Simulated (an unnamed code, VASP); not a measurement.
Two plane-wave programs on Ti4W

```xyz
5
Lattice="-2.8597 2.8597 2.8597 2.8597 -2.8597 2.8597 2.8597 2.8597 -2.8597" Properties=species:S:1:pos:R:3 pbc="T T T"
Ti    0.9997    0.9997    0.9997
Ti   -1.8599    1.8599    1.8599
Ti    1.8599    1.8599   -1.8599
Ti    1.8599   -1.8599    1.8599
W     0.0000    0.0000    0.0000
```

Change from the starting cell: species swapped into the GeF4 type (I-43m, No. 217).

Alike in both runs: task single point; functional PBE; k mesh 4 × 4 × 4; occupations gaussian, width 0.1 eV; no spin polarisation.

```csv
,VASP,unnamed code
version,VASP 6.6.1,unnamed code
potentials or method,"VASP PAW PBE potentials, release 64 (Ti_sv, W_sv)","scalar-relativistic, plane waves, PAW"
plane-wave cutoff (eV),520,420
valence electrons in the cell,62,62
```

```tsv
	VASP	unnamed code	unnamed code less VASP
gap on the k mesh at the Fermi level (eV)	none	none	-
rms of the force components (eV/Å)	14.327	12.752	-1.5748
```

Atom by atom the forces differ by 1.575 eV/Å (rms over components). A gap of «none» marks a metal or a gap that the smearing closes. The functional is the same, so the differences come from potentials, cutoffs and numerics.

Caveats: the k mesh is coarse (spacing up to 0.39 Å⁻¹), so the values aren't converged; forces of over 1 eV/Å show positions far from the minimum, so gaps and moduli don't describe the material at rest. Spin-orbit coupling is left out, which matters for the levels of W.

Time and hardware:

- unnamed code: 3.4 s of wall time on 1 thread of an Arm Neoverse V1, started by `dft run input.yaml --threads 1 --pin off --max-ram 2560MiB --backend cpu --events-out ev --progress --plain --runs-dir out`.

Each run was timed once on a host shared with other jobs, which can slow it. A run may also have computed things that aren't shown. The unnamed code was a development build. These times show the scale of the cost.
